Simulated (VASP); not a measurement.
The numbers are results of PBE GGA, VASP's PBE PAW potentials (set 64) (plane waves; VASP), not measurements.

A VASP calculation is set up with these files.

KPOINTS:
```
Automatic mesh
0
Gamma
3 3 1
0 0 0
```

**INCAR**
```
SYSTEM = Sb in layer 5 of a Ge(100) film
PREC = Normal
ENCUT = 450
EDIFF = 1E-6
NELM = 100
ALGO = Normal
LREAL = Auto
LASPH = .TRUE.
ISMEAR = 0
SIGMA = 0.05
GGA = PE
LMAXMIX = 4
LWAVE = .FALSE.
LCHARG = .FALSE.
NELMIN = 4
LDIPOL = .TRUE.
IDIPOL = 3
DIPOL = 0.5 0.5 0.5
SYMPREC = 1E-4
ISPIN = 2
NUPDOWN = 1
MAGMOM = 60*0.0167
LORBIT = 11
LVHAR = .TRUE.
```

File POSCAR:
```
Sb in layer 5 of a Ge(100) film
1
    8.1458700000     0.0000000000     0.0000000000
    0.0000000000     8.1458700000     0.0000000000
    0.0000000000     0.0000000000    31.3220000000
Ge Sb H
43 1 16
Direct
  0.0000298513   0.0001055898   0.2702904600
  0.2500170294   0.0000198500   0.3157175621
  0.2500256481   0.2499982476   0.3619661501
  0.0005536258   0.2499542212   0.4078939049
  0.9981096257   0.0004727710   0.4536437528
  0.2500252934   0.9864326777   0.4974545008
  0.9846201268   0.2499959360   0.5949232280
  0.0005095213   0.9979118365   0.6384631449
  0.2499811002   0.0006143209   0.6843781532
  0.2500283051   0.2499926195   0.7297677292
  0.0000258528   0.4998836624   0.2702900893
  0.2500173954   0.4999676789   0.3157177173
  0.2500518352   0.7499954130   0.3619249360
  0.0006455014   0.7500051003   0.4080312378
  0.9978692922   0.4995665348   0.4535917265
  0.2499785733   0.5154322409   0.4971411088
  0.2500040002   0.7503269464   0.5468093653
  0.9992810521   0.7499323924   0.5918281201
  0.0004416244   0.5019847571   0.6384767325
  0.2499822988   0.4993553298   0.6843655528
  0.2500526771   0.7499830651   0.7297243635
  0.5000124890   0.0001153748   0.2702912888
  0.7500212129   0.0000469495   0.3157304658
  0.7500192614   0.2500209890   0.3619783670
  0.4994873666   0.2499555890   0.4079064323
  0.5018948496   0.0003668474   0.4536330778
  0.7499547531   0.9989639083   0.5001116400
  0.7504978785   0.2499849087   0.5450152154
  0.5174184573   0.2500256214   0.5952903623
  0.4995593215   0.9975380195   0.6385635291
  0.7500280282   0.0004209148   0.6842523772
  0.7500116495   0.2499979616   0.7297484160
  0.5000162328   0.4998737798   0.2702907988
  0.7500205617   0.4999258890   0.3157281137
  0.7500175853   0.7500059415   0.3620150756
  0.4994290184   0.7500046512   0.4080153234
  0.5021614997   0.4996552413   0.4535772537
  0.7499525596   0.5010325904   0.5001370159
  0.7500378767   0.7500001498   0.5460162945
  0.5007996905   0.7499297026   0.5917882797
  0.4996506709   0.5024135741   0.6385677186
  0.7500413432   0.4995432572   0.6842651856
  0.7500738174   0.7499674597   0.7296555278
  0.2500266535   0.2508704386   0.5463538785
  0.0000142512   0.1493060852   0.2396751561
  0.9999867766   0.8506369848   0.2396641454
  0.3990746660   0.2499862126   0.7603379729
  0.1009631833   0.2499859789   0.7603372649
  0.9999859242   0.6493526927   0.2396613750
  0.0000116372   0.3506796951   0.2396781632
  0.3990895099   0.7499893341   0.7603146503
  0.1009688287   0.7499895787   0.7603036487
  0.5000206440   0.1493051663   0.2396755231
  0.5000490097   0.8506341529   0.2396637578
  0.8991467934   0.2499834070   0.7603394372
  0.6008946252   0.2499840295   0.7603390183
  0.5000498378   0.6493554522   0.2396609961
  0.5000231965   0.3506804964   0.2396784498
  0.8991202674   0.7499977998   0.7603087851
  0.6009008419   0.7499969831   0.7603074828
```

POTCAR, in this order: Ge Sb H (PBE.64 set). Program: vasp_std. Read from the step before: WAVECAR.

The resulting files:

**OSZICAR**
```
       N       E                     dE             d eps       ncg     rms          rms(c)
DAV:   1    -0.245149593334E+03   -0.24515E+03   -0.14584E-03  3752   0.291E-01    0.468E-02
DAV:   2    -0.245149600012E+03   -0.66784E-05   -0.47349E-03  4120   0.541E-01    0.577E-02
DAV:   3    -0.245148518319E+03    0.10817E-02   -0.10599E-03  3512   0.270E-01    0.751E-03
DAV:   4    -0.245148524647E+03   -0.63275E-05   -0.14782E-04  3192   0.240E-02    0.604E-03
DAV:   5    -0.245148523182E+03    0.14650E-05   -0.20878E-05  3184   0.895E-03    0.391E-03
DAV:   6    -0.245148523069E+03    0.11265E-06   -0.11835E-06  2008   0.287E-03
   1 F= -.24514852E+03 E0= -.24514594E+03  d E =-.515730E-02  mag=     1.0000
```

OUTCAR:
```
------------------------ aborting loop because EDIFF is reached ----------------------------------------
  FORCE on cell =-STRESS in cart. coord.  units (eV):
  Direction    XX          YY          ZZ          XY          YZ          ZX
  --------------------------------------------------------------------------------------
  Total       18.3855112     18.2800301      3.9498353     -0.0164516      0.0106397     -0.0507420
  in kB       14.1730022     14.0916891      3.0448446     -0.0126822      0.0082019     -0.0391160
  external PRESSURE =      10.4365120 kB  Pullay stress =       0.0000000 kB
  volume of cell :     2078.38
      direct lattice vectors                 reciprocal lattice vectors
     8.145870000  0.000000000  0.000000000     0.122761596  0.000000000  0.000000000
     0.000000000  8.145870000  0.000000000     0.000000000  0.122761596  0.000000000
     0.000000000  0.000000000 31.322000000     0.000000000  0.000000000  0.031926441
 POSITION                                       TOTAL-FORCE (eV/Angst)
 -----------------------------------------------------------------------------------
      0.00024      0.00086      8.46604        -0.009892     -0.008477      0.094404
      2.03661      0.00016      9.88891         0.001532      0.002721     -0.032981
      2.03668      2.03645     11.33750         0.001863      0.000551     -0.087646
      0.00451      2.03609     12.77605         0.019868     -0.001054     -0.084209
      8.13047      0.00385     14.20903        -0.072901     -0.068654     -0.114759
      2.03667      8.03535     15.58127        -0.012587     -0.059505     -0.057755
      8.02059      2.03643     18.63419         0.047928     -0.000210      0.032145
      0.00415      8.12886     19.99794        -0.069000     -0.097454      0.150273
      2.03631      0.00500     21.43609        -0.004067     -0.009259      0.136817
      2.03670      2.03641     22.85778         0.001291      0.000488     -0.139777
      0.00021      4.07199      8.46603        -0.008768      0.009444      0.094036
      2.03661      4.07267      9.88891         0.001499     -0.002106     -0.033145
      2.03689      6.10937     11.33621        -0.001726     -0.000990     -0.052608
      0.00526      6.10944     12.78035        -0.078993      0.005392     -0.121566
      8.12851      4.06940     14.20740        -0.081897      0.059436     -0.118793
      2.03629      4.19864     15.57145         0.000680     -0.003771     -0.031246
      2.03650      6.11207     17.12716        -0.002847     -0.007879      0.089170
      8.14001      6.10885     18.53724        -0.058192     -0.002878      0.049695
      0.00360      4.08910     19.99837        -0.062621      0.102515      0.148535
      2.03632      4.06768     21.43570        -0.002429      0.008426      0.136114
      2.03690      6.10926     22.85643        -0.002100     -0.001119     -0.207207
      4.07304      0.00094      8.46606         0.011338     -0.009638      0.093916
      6.10958      0.00038      9.88931         0.000387     -0.021644     -0.025467
      6.10956      2.03664     11.33789         0.000037     -0.001789     -0.039841
      4.06876      2.03611     12.77645        -0.017675     -0.003162     -0.088915
      4.08837      0.00299     14.20870         0.077062     -0.054467     -0.113215
      6.10903      8.13743     15.66450         0.002560     -0.070366     -0.032527
      6.11346      2.03634     17.07097        -0.008109     -0.002334     -0.052931
      4.21482      2.03668     18.64568        -0.120874     -0.003591     -0.035704
      4.06935      8.12582     20.00109         0.052161     -0.086251      0.134022
      6.10963      0.00343     21.43215         0.008292     -0.092807      0.168764
      6.10950      2.03645     22.85718         0.000850     -0.002430     -0.173416
      4.07307      4.07191      8.46605         0.010223      0.010579      0.093518
      6.10957      4.07233      9.88924         0.000310      0.024133     -0.024854
      6.10955      6.10945     11.33904         0.004499      0.003745     -0.041978
      4.06828      6.10944     12.77986         0.072376      0.000932     -0.119871
      4.09054      4.07013     14.20695         0.063941      0.046615     -0.114102
      6.10902      4.08135     15.66529         0.003188      0.071994     -0.028193
      6.10971      6.10940     17.10232         0.006393      0.002796      0.011389
      4.07945      6.10883     18.53599         0.061530     -0.000103      0.046249
      4.07009      4.09260     20.00122         0.048894      0.087138      0.136475
      6.10974      4.06921     21.43255         0.005740      0.099904      0.164929
      6.11000      6.10914     22.85427        -0.005756      0.005706     -0.134891
      2.03668      2.04356     17.11290         0.105531      0.067170      0.101243
      0.00012      1.21623      7.50711         0.003862      0.079248     -0.001234
      8.14576      6.92918      7.50676         0.001913     -0.057152      0.019641
      3.25081      2.03636     23.81531         0.105985      0.000252      0.022443
      0.82243      2.03635     23.81528        -0.105091      0.000329      0.021472
      8.14576      5.28954      7.50667         0.001646      0.057058      0.020310
      0.00009      2.85659      7.50720         0.003459     -0.079270     -0.001626
      3.25093      6.10932     23.81458         0.107237      0.000115      0.017341
      0.82248      6.10932     23.81423        -0.105472      0.000146      0.017482
      4.07310      1.21622      7.50712        -0.003776      0.079921     -0.001901
      4.07333      6.92916      7.50675        -0.001887     -0.056098      0.020547
      7.32433      2.03633     23.81535         0.094083      0.000419      0.016448
      4.89481      2.03634     23.81534        -0.095198      0.000429      0.018076
      4.07334      5.28957      7.50666        -0.001636      0.056028      0.021186
      4.07312      2.85660      7.50721        -0.003388     -0.079949     -0.002304
      7.32412      6.10938     23.81439         0.085458      0.000447      0.023536
      4.89486      6.10938     23.81435        -0.076736      0.000330      0.014484
 -----------------------------------------------------------------------------------
    total drift:                                0.000999     -0.015249     -0.304951
  FREE ENERGIE OF THE ION-ELECTRON SYSTEM (eV)
  ---------------------------------------------------
  free  energy   TOTEN  =      -245.1485230689 eV

  energy  without entropy=     -245.1433657716  energy(sigma->0) =     -245.14594442

 total charge

# of ion       s       p       d       tot
------------------------------------------
    1        1.103   1.363   0.081   2.547
    2        1.124   1.228   0.053   2.405
    3        1.131   1.211   0.055   2.397
    4        1.134   1.213   0.056   2.403
    5        1.139   1.215   0.056   2.410
    6        1.152   1.209   0.058   2.419
    7        1.145   1.215   0.059   2.419
    8        1.135   1.217   0.056   2.408
    9        1.125   1.233   0.053   2.411
   10        1.103   1.368   0.082   2.552
   11        1.103   1.363   0.081   2.547
   12        1.124   1.228   0.053   2.405
   13        1.133   1.209   0.055   2.396
   14        1.135   1.211   0.055   2.401
   15        1.139   1.216   0.057   2.412
   16        1.153   1.208   0.058   2.419
   17        1.139   1.226   0.058   2.423
   18        1.136   1.212   0.056   2.404
   19        1.134   1.217   0.056   2.408
   20        1.125   1.232   0.053   2.410
   21        1.103   1.363   0.081   2.548
   22        1.103   1.363   0.081   2.547
   23        1.124   1.228   0.053   2.405
   24        1.133   1.206   0.054   2.394
...
```
(Selected blocks of OUTCAR.)

This is a static run: its electronic loop converged, but the atoms were held fixed, and forces of up to 0.21 eV/Å remain on them.

The cell is a thin slab with vacuum, built from Ge (diamond).
